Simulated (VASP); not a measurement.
A cell of TmTe (space group Fm-3m) near equilibrium:

```yaml
crystal:
  lattice:
    - [0.00000, 2.99633, 2.99633]
    - [2.99633, 0.00000, 2.99633]
    - [2.99633, 2.99633, 0.00000]
  atoms:
    - { symbol: Tm, position: [0.50000, 0.50000, 0.50000] }
    - { symbol: Te, position: [0.00000, 0.00000, 0.00000] }
```

The numbers are results of PBEsol GGA, VASP's PBE PAW potentials (set 64) (plane waves; VASP 6.6.1), not measurements.

The 4f electrons are frozen in the core of the lanthanide potential, so 4f levels, which can set the real gap, and their magnetism are missing. The potential also holds Tm trivalent, whereas in real TmTe at ambient pressure Tm is divalent: the real compound is a semiconductor with a larger cell, and the cell and stresses here belong to the trivalent state.

```csv
run,ΔE (meV/atom),σxx,σyy,σzz,"largest shear component, with its sign (GPa)"
as it is,0.0,-0.01,-0.01,-0.01,0.00
after one change,3.5,-0.21,-0.21,-2.65,0.00
```
Stress is in GPa, positive when the cell is compressed.

Task: Name the change that produced these shifts.
A. uniaxial strain of +1.5 % along z
B. biaxial strain of +0.5 % in the xy plane
C. uniaxial strain of -2.0 % along x
D. uniaxial strain of -1.0 % along x

Result: A, uniaxial strain of +1.5 % along z

The structure comes from a computed database's TmTe entry (Fm-3m); how it stands against other phases isn't given here. The electron count is odd and the run is not spin-polarised, which forces a metal.
